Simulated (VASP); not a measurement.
All values below come from PBE GGA, VASP's PBE PAW potentials (set 64) (plane waves; VASP 6.6.1).

A VASP calculation is set up with these files.

INCAR:
```
# general
SYSTEM  = Bi
PREC    = Accurate
ENCUT   = 400   # plane-wave cut-off (eV)
LREAL   = F
LASPH   = T   # aspherical one-centre terms

# electronic loop
EDIFF   = 1E-6   # SCF stop (eV)
NELM    = 100
ALGO    = Normal   # blocked Davidson
LMAXMIX = 4   # l cut-off of mixed one-centre charges

# smearing
ISMEAR  = 1   # Methfessel-Paxton
SIGMA   = 0.1   # width (eV)

# functional
GGA     = PE   # PBE

# ions
ISIF    = 2   # forces and stress, cell fixed

# output
LWAVE   = F
LCHARG  = F
```

**KPOINTS**
```
Automatic
0
G
8 8 8
0 0 0
```

### POSCAR
```
Bi
1.0
  4.1658200000  -2.2750000000   0.0000000000
  4.1658200000   2.2750000000   0.0000000000
  2.9234170000   0.0000000000   3.7394270000
Bi
2
Cartesian
  2.6336833380   0.0000000000   0.8750259180
  8.6213736620  -0.0000000000   2.8644010820
```

POTCAR, in this order: Bi_d (PBE.64 set). Program: vasp_std.

The run wrote:

File OSZICAR:
```
       N       E                     dE             d eps       ncg     rms          rms(c)
DAV:   1     0.271925279824E+03    0.27193E+03   -0.14611E+04  2478   0.160E+03
DAV:   2     0.136349698440E+02   -0.25829E+03   -0.25426E+03  2485   0.417E+02
DAV:   3    -0.706824662671E+01   -0.20703E+02   -0.20397E+02  2864   0.145E+02
DAV:   4    -0.773833477791E+01   -0.67009E+00   -0.66891E+00  2754   0.290E+01
DAV:   5    -0.777087284940E+01   -0.32538E-01   -0.32537E-01  3319   0.554E+00    0.105E+00
DAV:   6    -0.776849322719E+01    0.23796E-02   -0.17202E-02  3044   0.149E+00    0.633E-01
DAV:   7    -0.776845327038E+01    0.39957E-04   -0.13087E-02  2761   0.143E+00    0.110E-01
DAV:   8    -0.776864603789E+01   -0.19277E-03   -0.17445E-03  2682   0.521E-01    0.215E-02
DAV:   9    -0.776866510361E+01   -0.19066E-04   -0.68179E-05  3351   0.769E-02    0.114E-02
DAV:  10    -0.776866378046E+01    0.13232E-05   -0.85558E-06  2076   0.239E-02    0.162E-03
DAV:  11    -0.776866431457E+01   -0.53412E-06   -0.67557E-07  1612   0.885E-03
   1 F= -.77686643E+01 E0= -.77685841E+01  d E =-.240733E-03
```

File OUTCAR:
```
------------------------ aborting loop because EDIFF is reached ----------------------------------------
  FORCE on cell =-STRESS in cart. coord.  units (eV):
  Direction    XX          YY          ZZ          XY          YZ          ZX
  --------------------------------------------------------------------------------------
  Total        0.6929787      0.6703463      0.6728448      0.0000000      0.0000000      0.0075194
  in kB       15.6643917     15.1527991     15.2092753      0.0000000      0.0000000      0.1699714
  external PRESSURE =      15.3421554 kB  Pullay stress =       0.0000000 kB
  volume of cell :       70.88
      direct lattice vectors                 reciprocal lattice vectors
     4.165820000 -2.275000000  0.000000000     0.120024389 -0.219780220 -0.093832916
     4.165820000  2.275000000  0.000000000     0.120024389  0.219780220 -0.093832916
     2.923417000  0.000000000  3.739427000     0.000000000  0.000000000  0.267420650
 POSITION                                       TOTAL-FORCE (eV/Angst)
 -----------------------------------------------------------------------------------
      2.63368      0.00000      0.87503         0.131301      0.000000      0.043624
      8.62137      0.00000      2.86440        -0.131301      0.000000     -0.043624
 -----------------------------------------------------------------------------------
    total drift:                               -0.000000     -0.000000     -0.000000
  FREE ENERGIE OF THE ION-ELECTRON SYSTEM (eV)
  ---------------------------------------------------
  free  energy   TOTEN  =        -7.7686643146 eV

  energy  without entropy=       -7.7684235820  energy(sigma->0) =       -7.76858407
```
(Selected blocks of OUTCAR.)

**OUTCAR**
```
 val. band max:        6.1939182902   @ k =   0.3750   0.1250   0.1250

 cond. band min:       6.4296755247   @ k =   0.3750   0.1250   0.1250


 Fermi energy:         6.2182919400

 k-point     1 :       0.0000    0.0000    0.0000
  band No.  band energies     occupation
      1     -16.6632      2.00000
      2     -16.6632      2.00000
      3     -16.5154      2.00000
      4     -16.5154      2.00000
      5     -16.4997      2.00000
      6     -16.3354      2.00000
      7     -16.3231      2.00000
      8     -16.3231      2.00000
      9     -16.2016      2.00000
     10     -16.2016      2.00000
     11      -6.7930      2.00000
     12      -1.2277      2.00000
     13       4.7976      2.00000
     14       5.0521      2.00000
     15       5.0521      2.00000
     16       8.7443      0.00000
     17       9.2098      0.00000
     18       9.2098      0.00000
     19      11.9100      0.00000

 k-point     2 :       0.1250    0.0000    0.0000
  band No.  band energies     occupation
      1     -16.6523      2.00000
      2     -16.6491      2.00000
      3     -16.5105      2.00000
      4     -16.5068      2.00000
      5     -16.4922      2.00000
      6     -16.3424      2.00000
      7     -16.3303      2.00000
      8     -16.3277      2.00000
      9     -16.2171      2.00000
     10     -16.2132      2.00000
     11      -6.6478      2.00000
     12      -1.5593      2.00000
     13       4.8579      2.00000
     14       5.0405      2.00000
     15       5.0593      2.00000
     16       8.4290      0.00000
     17       8.6489      0.00000
     18       8.8685      0.00000
     19      11.3686      0.00000

 k-point     3 :       0.2500    0.0000    0.0000
  band No.  band energies     occupation
      1     -16.6228      2.00000
      2     -16.6089      2.00000
      3     -16.4991      2.00000
      4     -16.4833      2.00000
      5     -16.4696      2.00000
      6     -16.3659      2.00000
      7     -16.3510      2.00000
...
```

Unless said otherwise, spin-orbit coupling is left out, though it shifts the bands of the heavy elements here.

The crystal is Bi in the a7 structure, a semimetal. The band edges in OUTCAR are only those found on the 8 × 8 × 8 mesh without spin-orbit coupling, so the space between them is not a band gap of bismuth. The cell was not relaxed at this level.
